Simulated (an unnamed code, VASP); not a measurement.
# NaInF3 in two plane-wave programs, part 2 of 2

Aim: how closely do two programs agree when they are given the same cell, functional and k mesh? The cell is invented: As first built, before any earlier steps moved the atoms or strained the cell (in the runner's words): Na for Cs in the CsInF3 structure of space group Fm-3m. It may not be a known or stable phase. The two relaxations start from unlike cells of this crystal (the structure described is the unnamed code's start), so only their ends are compared.

VASP 6.6.1 and the unnamed code.

So far: Starting point; VASP: relaxation of cell and atoms, r2SCAN.

**3. The unnamed code: relaxation of cell and atoms, r2SCAN**

Level of this step: the unnamed code beside VASP: Kohn-Sham DFT, plane waves, r2SCAN (unnamed code).

The unnamed code runs on its default PAW (the set named soft_2) files.

Its own start cell and the same functional, mesh and smearing now go to the unnamed code, which takes its cutoff from its data sets.

Contents of input.yaml:

```yaml
crystal:
  lattice:
    - [0.0, 4.1912689018, 4.1912689018]
    - [4.1912689018, 0.0, 4.1912689018]
    - [4.1912689018, 4.1912689018, 0.0]
  atoms:
    - { symbol: Na, position: [0.25, 0.25, 0.25] }
    - { symbol: Na, position: [0.75, 0.75, 0.75] }
    - { symbol: In, position: [0.5, 0.5, 0.5] }
    - { symbol: In, position: [0.0, 0.0, 0.0] }
    - { symbol: F, position: [0.22295747, 0.22295747, 0.77704253] }
    - { symbol: F, position: [0.22295747, 0.77704253, 0.77704253] }
    - { symbol: F, position: [0.77704253, 0.77704253, 0.22295747] }
    - { symbol: F, position: [0.22295747, 0.77704253, 0.22295747] }
    - { symbol: F, position: [0.77704253, 0.22295747, 0.77704253] }
    - { symbol: F, position: [0.77704253, 0.22295747, 0.22295747] }
kpoints:
  mp_grid: { grid: [4, 4, 4] }
scf:
  occupations: { method: gaussian, width: 0.03 }
hamiltonian:
  xc: r2scan
output:
  forces: true
  stress: true
relax:
  f_tol: 0.02
  max_steps: 60
  cell: {}
```

The run is started by

```
$ dft run input.yaml --threads 2 --pin off --max-ram 4096MiB --backend cpu --events-out ev --progress --plain --runs-dir out
```

Numbers of over 12 decimals in the logs are rounded to 6 here.

The program printed:

```text
Engine: dft, x86_64-unknown-linux-gnu
Pseudopotentials: kind: paw
Pseudopotential: Na, paw, valence charge 9, recommended cutoff 500 eV (meta_gga), Na.paw
Pseudopotential: In, paw, valence charge 13, recommended cutoff 500 eV (meta_gga), In.paw
Pseudopotential: F, paw, valence charge 7, recommended cutoff 500 eV (meta_gga), F.paw
Functional definition: r2SCAN
  parameter k0 = 0.174
  parameter k1 = 0.065
  parameter a1 = 4.9479
  exchange = r2scan_x(k0 = k0, k1 = k1, a1 = a1)
  correlation = r2scan_c
Crystal: 10 atoms, lattice volume = 147.254 Å³
Basis set: ecut = 500 eV, 3719 PW (Γ), exchange–correlation on 180×180×180 points (64 copies of the dense FFT grid, shifted against one another)
Bands: 53, of which v1, the nominal top of the filled ones, is band 43 counted from 1 (42 counted from 0)
Symmetry: 48 space group operations
Space group: Fm-3m (ITA 225), of the structure as read, at distance tolerance 5.3e-5 Å
k-points: 8 of 64
Non-local potential: Na, projectors of the file, l = 0: 3, l = 1: 2, l = 2: 1
Non-local potential: In, projectors of the file, l = 0: 2, l = 1: 2, l = 2: 2, l = 3: 2
Non-local potential: F, projectors of the file, l = 0: 2, l = 1: 2, l = 2: 1
PAW form: soft (Blöchl's): semilocal exchange-correlation on the pseudo side does not see the compensation charge
PAW frozen core: Na, regenerated for the run's functional (the file was generated under x = pbe(κ = 0.804, μ = 0.219515), c = pbe(β = 0.066725))
PAW frozen core: In, regenerated for the run's functional (the file was generated under x = pbe(κ = 0.804, μ = 0.219515), c = pbe(β = 0.066725))
PAW frozen core: F, regenerated for the run's functional (the file was generated under x = pbe(κ = 0.804, μ = 0.219515), c = pbe(β = 0.066725))
PAW one-centre angular grid: Na, 302 points (default); XC on 339 of its mesh's 2595 points in the sphere
PAW one-centre angular grid: In, 590 points (default); XC on 289 of its mesh's 2783 points in the sphere
PAW one-centre angular grid: F, 302 points (default); XC on 160 Gauss nodes
Initial density: superposition of atomic densities (neutral atoms: chi_scale 0, normalization atom), corrected by the library's trained network
Initial wavefunctions: pseudopotential atomic-orbital guess
Functional: x = r2scan, c = r2scan; τ floored in thin density (d = 2e-4 eV/Å³)
SCF iter   1: F=—  HF=-19063.099094 eV  |F-HF|=—  |Δ(HF+E_count)|=         —  Δρ=9.95e-3  dr2=1.01e-1  dr2_τ=3.06e-1  ethr=1.77e-3  ⟨swp⟩=6.5  Hψ=1634  notcnv=0  defer=5
preconditioner: auto → Resta (q_TF=auto, 2.494 Å⁻¹)  ε∞=2.8  [insulator: Δε(μ)=1.665 eV  Ē_g=20.624 eV  σ=0.030 eV  W_gap=1.00  n_scr=50 (ndim 8)  ℏωp=27.7 eV  f_vac=0.193  D(μ)=0.00/eV (n_scr^D=0)  ε∞_Penn≈2.8]
SCF iter   2: F=—  HF=-19063.276907 eV  |F-HF|=—  |Δ(HF+E_count)|=   1.78e-1  Δρ=4.48e-3  dr2=1.51e-2  dr2_τ=2.18e-3  ethr=1.17e-4  ⟨swp⟩=3.0  Hψ=887  notcnv=0  defer=42
SCF iter   3: F=—  HF=-19063.277486 eV  |F-HF|=—  |Δ(HF+E_count)|=   5.79e-4  Δρ=1.30e-3  dr2=1.20e-3  dr2_τ=2.04e-4  ethr=1.76e-5  ⟨swp⟩=2.9  Hψ=740  notcnv=0  defer=18
automatic band count: iteration 3 solves 50 bands in place of 53: the levels show a gap, and the empty bands left out lie too high to hold charge; the band table lists the bands solved (type scf.n_extra_bands for more)
SCF iter   4: F=—  HF=-19063.277522 eV  |F-HF|=—  |Δ(HF+E_count)|=   3.65e-5  Δρ=1.71e-4  dr2=2.50e-5  dr2_τ=4.00e-6  ethr=1.39e-6  ⟨swp⟩=2.2  Hψ=552  notcnv=0  defer=18
SCF iter   5: F=—  HF=-19063.277630 eV  |F-HF|=—  |Δ(HF+E_count)|=   1.08e-4  Δρ=4.46e-5  dr2=2.36e-6  dr2_τ=2.84e-7  ethr=2.91e-8  ⟨swp⟩=2.1  Hψ=596  notcnv=0  defer=18
SCF iter   6: F=—  HF=-19063.277631 eV  |F-HF|=—  |Δ(HF+E_count)|=   1.12e-6  Δρ=1.63e-5  dr2=3.25e-7  dr2_τ=1.71e-8  ethr=2.75e-9  ⟨swp⟩=2.0  Hψ=710  notcnv=0  defer=18
SCF iter   7: F=-19063.277631 eV  HF=-19063.277631 eV  |F-HF|=1.57e-9  |Δ(HF+E_count)|=   1.29e-8  Δρ=3.55e-6  dr2=1.27e-8  dr2_τ=1.16e-9  ethr=1.16e-10  ⟨swp⟩=4.5  Hψ=1299  notcnv=0
SCF 1 converged in 7 iterations: F = -19063.277631 eV  dr2 = 1.27e-8
  greatest PAW one-centre occupation: 1.000 electrons in one spin orbital (limit 2), on the Na atom at site 1 (counted from 0), in its partial waves of l = 0
relax step   1: F+E_penalty+E_count = -19063.27763098 eV  Δ(F+E_penalty+E_count) = +0.000e0 eV  max|allowed force component| = 4.425e0 eV/Å  Δτ_max = 0.0000 Å  P = +26.836 GPa  Ω = 147.254 Å³  (7 SCF iters, dr2 threshold 1.00e-7 eV, accepted)
[...]
relax step   6: F+E_penalty+E_count = -19066.41399115 eV  Δ(F+E_penalty+E_count) = -1.817e-2 eV  max|allowed force component| = 4.265e-3 eV/Å  Δτ_max = 0.0000 Å  P = +0.078 GPa  Ω = 185.896 Å³  stress off target by 7.79e-2 GPa  SCF on the basis re-selected at this cell (its energy is not comparable with the rows above)  (8 SCF iters)
[...]
relax step   7: F+E_penalty+E_count = -19066.41393237 eV  Δ(F+E_penalty+E_count) = +5.878e-5 eV  max|allowed force component| = 1.573e-3 eV/Å  Δτ_max = 0.0003 Å  P = +0.008 GPa  Ω = 186.182 Å³  energy of the carried Pulay correction = -1.328e-4 eV  (5 SCF iters, dr2 threshold 1.52e-8 eV, accepted)
[...]
relax step   8: F+E_penalty+E_count = -19066.41396002 eV  Δ(F+E_penalty+E_count) = -2.765e-5 eV  max|allowed force component| = 1.549e-3 eV/Å  Δτ_max = 0.0000 Å  P = +0.008 GPa  Ω = 186.182 Å³  stress off target by 8.29e-3 GPa  SCF on the basis re-selected at this cell (its energy is not comparable with the rows above)  (5 SCF iters)
basis re-selected at this cell: Δ(F+E_penalty+E_count) = -2.765e-5 eV, ΔP = -0.000 GPa vs the last step (what re-selecting the basis moved, of the pressure what is left beyond the Pulay correction that the steps carried, after the strain that the cell walked since its last selection, with what the two solves' SCF thresholds leave and, on support functions, any second-order correction that the steps lacked; it is no m [...]
SCF converged after 5 iterations
Free energy (F): -19066.413960 eV
Harris-Foulkes:  -19066.413960 eV  (|F-HF|=8.00e-10)
Internal energy: -19066.413960 eV  (E = F + TS)
E sigma→0 (E₀):  -19066.413960 eV
Fermi energy:    5.059942 eV
--- Per-component energies (eV) ---
  E_band       = -964.284569
  E_kinetic    = 1974.899179
  E_local      = -9512.090488  (includes V_loc(G=0)·N_el)
  E_nonlocal   = 1407.877687
  E_hartree    = 3629.374192
  E_xc         = -949.870172
  E_vxc        = -1021.548647  (∫ρ·V_xc dr)
  E_paw        = -10124.279304  (= ΣΔE_a)
  E_vpaw       = -1149.918271  (= ΣTr[D̂ρ^β])
  E_aug_tail   = 0.005850  (compensation charges beyond the density's cutoff)
  E_vtau       = 77.741489  (kinetic-family band-sum trace: ∫τ·v_τ [+ j·A + Jᵃ·Aᵃ] dr)
  E_ewald      = -5494.021111
  E_core_change = 1.690208  (= ΣΔE_core)
  E_smearing   = -0.000000  (= −TS)
  E_closure    = 0.000000  (closes the sum)
  Σ components = -19066.413960   (vs F -19066.413960, Δ=0.00e0)
--- Forces (eV/Å), atoms counted from 1 ---
  atom   1  Na    -0.00000000    -0.00000000     0.00000000
  atom   2  Na     0.00000000     0.00000000     0.00000000
  atom   3  In     0.00000000    -0.00000000     0.00000000
  atom   4  In    -0.00000000     0.00000000     0.00000000
  atom   5  F      0.00000000     0.00000000    -0.00154933
  atom   6  F      0.00154933    -0.00000000     0.00000000
  atom   7  F     -0.00000000    -0.00000000     0.00154933
  atom   8  F     -0.00000000    -0.00154933    -0.00000000
  atom   9  F      0.00000000     0.00154933     0.00000000
  atom  10  F     -0.00154933    -0.00000000    -0.00000000
  max |Σ_I F_I| component: 1.30e-18 eV/Å
--- Stress (GPa, compression-positive) ---
        0.008290       0.000000       0.000000
        0.000000       0.008290       0.000000
        0.000000       0.000000       0.008290
  P = ⅓ Tr σ = 0.0083 GPa (0.083 kbar)
--- Relaxed structure (6 steps of the walk, 6 accepted, 2 SCFs on fresh bases) ---
  F+E_penalty+E_count = -19066.41396002 eV   max|allowed force component| = 1.549e-3 eV/Å   (the final SCF, on the basis selected at the relaxed cell)
  cell:  # Å, volume = 186.1816 Å³
    - [0, 4.532129, 4.532129]
    - [4.532129, 0, 4.532129]
    - [4.532129, 4.532129, 0]
  atoms:
    - { symbol: Na, position: [0.25, 0.25, 0.25] }
    - { symbol: Na, position: [0.75, 0.75, 0.75] }
    - { symbol: In, position: [0.5, 0.5, 0.5] }
    - { symbol: In, position: [-1.2546034768364656e-19, 2.4574707278239944e-19, 0] }
    - { symbol: F, position: [0.228829, 0.228829, 0.771171] }
    - { symbol: F, position: [0.228829, 0.771171, 0.771171] }
    - { symbol: F, position: [0.771171, 0.771171, 0.228829] }
    - { symbol: F, position: [0.228829, 0.771171, 0.228829] }
    - { symbol: F, position: [0.771171, 0.228829, 0.771171] }
    - { symbol: F, position: [0.771171, 0.228829, 0.228829] }
```

Wall time 21 s (2 threads of Intel Xeon 6975P-C (Granite Rapids), shared host); peak memory 1 GiB.

**4. Comparison**

Known differences besides the potentials themselves: VASP keeps PBE cores, the unnamed code makes them for the functional; the data sets hold 86 valence electrons in the unnamed code (on its default PAW (the set named soft_2) files) and 82 in VASP; the cutoff is 500 eV in the unnamed code and 660 eV in VASP; the unnamed code adds a Pulay correction to the stress that steers its cell, VASP none. Total energies have different zeros and are not compared.

The two programs side by side:

| quantity | unnamed code | VASP | difference |
| --- | --- | --- | --- |
| volume (Å³) | 186.18 | 185.60 | +0.31 % |
| edge a after relaxation, in the typed setting (Å) | 6.409 | 6.403 | +0.10 % |

**5. Results**

```yaml
difference_in_volume_relaxation_of_cell_and_atoms_r2scan: 0.31 %
```

What this shows: The difference in volume is 0.31 % (relaxation of cell and atoms, r2SCAN), within the 1.2 % picked in this series as the mark of a large difference, as far as the stopping tolerances let one tell. The data sets hold unlike numbers of valence electrons (86 in the unnamed code and 82 in VASP), so part of the differences may come from the potentials. Such differences can come from data sets, numerical settings and the points named under the comparisons, not from the functional's error against experiment.

[Lines on the potential files, build, host, timing and source positions are cut from VASP's logs without a mark.]

[Logs are printed without paths, hosts, clocks, repeated set-up lines and the standing remarks that a program may print on its own settings, such as how far it seeks lower states.]

[Hosts, paths, dates, database ids (printed as entryN), source tags and the programs' standing remarks are cut or masked in the printed files.]

[VASP runs that did not converge can be left out without a line of their own.]
